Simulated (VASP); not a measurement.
A convergence study with VASP on KCl (rock salt): a few settings are varied, all else stays as given below, so the limit is that of these other settings. The cell's lengths are 1 % over those of the tabulated start and one atom is moved, so it is off equilibrium.

```xyz
2
Lattice="0.0000 3.1764 3.1764 3.1764 0.0000 3.1764 3.1764 3.1764 0.0000" Properties=species:S:1:pos:R:3 pbc="T T T"
K      0.0000     0.0000     0.0000
Cl     3.2371     3.1764     3.1764
```

Calculation: PBE GGA, VASP's PBE PAW potentials (set 64) (plane waves; VASP 6.6.1). The last row used: 550 eV cut-off, 6×6×6 Γ-centred mesh, Gaussian smearing of 0.050 eV, potentials K_sv Cl.

| setting | E (eV/atom) | pressure (GPa) | electronic steps |
|---|---|---|---|
| ALGO = Normal, EDIFF = 1E-2 | -3.4036 | 0.36 | 9 |
| ALGO = Normal, EDIFF = 1E-3 | -3.4036 | 0.36 | 9 |
| ALGO = Normal, EDIFF = 1E-4 | -3.4040 | 0.29 | 11 |
| ALGO = Normal, EDIFF = 1E-5 | -3.4040 | 0.29 | 12 |
| ALGO = Normal, EDIFF = 1E-6 | -3.4040 | 0.28 | 13 |
| ALGO = Normal, EDIFF = 1E-7 | -3.4040 | 0.28 | 14 |
| ALGO = Normal, EDIFF = 1E-8 | -3.4040 | 0.28 | 15 |
| ALGO = Normal, EDIFF = 1E-9 | -3.4040 | 0.28 | 17 |
| ALGO = Fast, EDIFF = 1E-2 | -3.4039 | 1.57 | 9 |
| ALGO = Fast, EDIFF = 1E-3 | -3.4038 | 0.62 | 10 |
| ALGO = Fast, EDIFF = 1E-4 | -3.4041 | -0.15 | 12 |
| ALGO = Fast, EDIFF = 1E-5 | -3.4040 | 0.31 | 15 |
| ALGO = Fast, EDIFF = 1E-6 | -3.4040 | 0.29 | 18 |
| ALGO = Fast, EDIFF = 1E-7 | -3.4040 | 0.28 | 21 |
| ALGO = Fast, EDIFF = 1E-8 | -3.4040 | 0.28 | 25 |
| ALGO = Fast, EDIFF = 1E-9 | -3.4040 | 0.28 | 30 |
| ALGO = All, EDIFF = 1E-2 | -3.4036 | 0.11 | 10 |
| ALGO = All, EDIFF = 1E-3 | -3.4039 | 0.33 | 11 |
| ALGO = All, EDIFF = 1E-4 | -3.4040 | 0.24 | 13 |
| ALGO = All, EDIFF = 1E-5 | -3.4040 | 0.29 | 15 |
| ALGO = All, EDIFF = 1E-6 | -3.4040 | 0.29 | 17 |
| ALGO = All, EDIFF = 1E-7 | -3.4040 | 0.28 | 20 |
| ALGO = All, EDIFF = 1E-8 | -3.4040 | 0.28 | 21 |
| ALGO = All, EDIFF = 1E-9 | -3.4040 | 0.28 | 30 |

Left out are rungs that failed or repeat a setting and relaxations that didn't move; long series are thinned to 24 rows.

The compound is KCl in the rock salt structure. The cell was not relaxed at this level, it is distorted from the ideal structure.
